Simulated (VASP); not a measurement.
VASP input:

KPOINTS:
```
Automatic mesh
0
Gamma
3 3 3
0 0 0
```

**POSCAR**
```
FeAl
1
    5.6090075400     0.0000000000     0.0000000000
    0.0000000000     5.6090075400     0.0000000000
    0.0000000000     0.0000000000     5.6090075400
Al Fe
1 1
Direct
  0.5000000000   0.5000000000   0.5000000000
  0.0000000000   0.0000000000   0.0000000000
```

**INCAR**
```
SYSTEM = FeAl
PREC = Accurate
ENCUT = 400
EDIFF = 1E-6
NELM = 100
ALGO = Normal
LREAL = .FALSE.
LASPH = .TRUE.
ISMEAR = 1
SIGMA = 0.1
GGA = PE
LMAXMIX = 4
LWAVE = .FALSE.
LCHARG = .FALSE.
ISIF = 2
```

POTCAR, in this order: Al Fe (PBE.64 set). Program: vasp_std.

What VASP printed:

standard output:
```
 POSCAR found type information on POSCAR AlFe
 POSCAR found :  2 types and       2 ions
 Reading from existing POTCAR
 Reading from existing POTCAR
 LDA part: xc-table for (Slater+PW92), standard interpolation
 POSCAR, INCAR and KPOINTS ok, starting setup
 WAVECAR not read
 entering main loop
       N       E                     dE             d eps       ncg     rms          rms(c)
DAV:   1     0.269464443281E+02    0.26946E+02   -0.25515E+03    72   0.638E+02
DAV:   2     0.322480124124E+00   -0.26624E+02   -0.25708E+02    80   0.131E+02
DAV:   3    -0.223811607098E+01   -0.25606E+01   -0.25081E+01   123   0.309E+01
DAV:   4    -0.238777505070E+01   -0.14966E+00   -0.98357E-01   109   0.718E+00
DAV:   5    -0.240304859675E+01   -0.15274E-01   -0.14996E-01    84   0.233E+00    0.211E+00
DAV:   6    -0.229689088278E+01    0.10616E+00   -0.11123E+00   100   0.118E+01    0.366E+00
DAV:   7    -0.228017361274E+01    0.16717E-01   -0.26429E+00   109   0.986E+00    0.307E+00
DAV:   8    -0.221572684842E+01    0.64447E-01   -0.67650E-01   116   0.605E+00    0.543E-01
DAV:   9    -0.222229260122E+01   -0.65658E-02   -0.12646E-01    81   0.316E+00    0.528E-01
DAV:  10    -0.221592562474E+01    0.63670E-02   -0.38907E-02    82   0.216E+00    0.720E-02
DAV:  11    -0.221616852971E+01   -0.24290E-03   -0.92295E-04    86   0.150E-01    0.454E-02
DAV:  12    -0.221649219288E+01   -0.32366E-03   -0.72549E-04    75   0.187E-01    0.430E-02
DAV:  13    -0.221647646710E+01    0.15726E-04   -0.14306E-04    86   0.129E-01    0.114E-02
DAV:  14    -0.221647794438E+01   -0.14773E-05   -0.37798E-05   115   0.500E-02    0.663E-03
DAV:  15    -0.221647773411E+01    0.21027E-06   -0.26607E-06    75   0.158E-02
   1 F= -.22164777E+01 E0= -.21841728E+01  d E =-.969149E-01
```

### OUTCAR
```
------------------------ aborting loop because EDIFF is reached ----------------------------------------
  FORCE on cell =-STRESS in cart. coord.  units (eV):
  Direction    XX          YY          ZZ          XY          YZ          ZX
  --------------------------------------------------------------------------------------
  Total       -2.3004638     -2.3004638     -2.3004638     -0.0000000      0.0000000     -0.0000000
  in kB      -20.8866077    -20.8866077    -20.8866077     -0.0000000      0.0000000     -0.0000000
  external PRESSURE =     -20.8866077 kB  Pullay stress =       0.0000000 kB
  volume of cell :      176.46
      direct lattice vectors                 reciprocal lattice vectors
     5.609007540  0.000000000  0.000000000     0.178284660  0.000000000  0.000000000
     0.000000000  5.609007540  0.000000000     0.000000000  0.178284660  0.000000000
     0.000000000  0.000000000  5.609007540     0.000000000  0.000000000  0.178284660
 POSITION                                       TOTAL-FORCE (eV/Angst)
 -----------------------------------------------------------------------------------
      2.80450      2.80450      2.80450         0.000000      0.000000      0.000000
      0.00000      0.00000      0.00000         0.000000      0.000000      0.000000
 -----------------------------------------------------------------------------------
    total drift:                               -0.000000     -0.000000     -0.000000
  FREE ENERGIE OF THE ION-ELECTRON SYSTEM (eV)
  ---------------------------------------------------
  free  energy   TOTEN  =        -2.2164777341 eV

  energy  without entropy=       -2.1195628243  energy(sigma->0) =       -2.18417276
```
(Selected blocks of OUTCAR.)

Question: The run ends quietly. Is anything wrong with it?

Answer: The cause: the lattice was typed in bohr, and VASP reads ångström. The run ends without an error. Against the sound run, the energy per atom (σ→0) goes up by 5.156 eV/atom; the pressure rises by 13.12 GPa; the volume increases by 570 %. To mend it, correct POSCAR, correct KPOINTS.
### POSCAR
```
FeAl
1
    2.9682000000     0.0000000000     0.0000000000
    0.0000000000     2.9682000000     0.0000000000
    0.0000000000     0.0000000000     2.9682000000
Al Fe
1 1
Direct
  0.5000000000   0.5000000000   0.5000000000
  0.0000000000   0.0000000000   0.0000000000
```
### KPOINTS
```
Automatic mesh
0
Gamma
9 9 9
0 0 0
```
The mended run (PBE GGA, plane waves, VASP's PBE PAW potentials (set 64)) converges, and its OSZICAR ends with
```
   1 F= -.12495821E+02 E0= -.12496019E+02  d E =0.593065E-03
```

The compound is FeAl in the CsCl type structure. The cell was not relaxed at this level: even the mended one is stretched, with a pressure of -15.2 GPa, which is why the pressure rises in the far larger wrong cell, where the atoms hardly pull on each other. The run is not spin-polarised, so no magnetic state was tried. The electron count is odd and the run is not spin-polarised, which forces a metal.
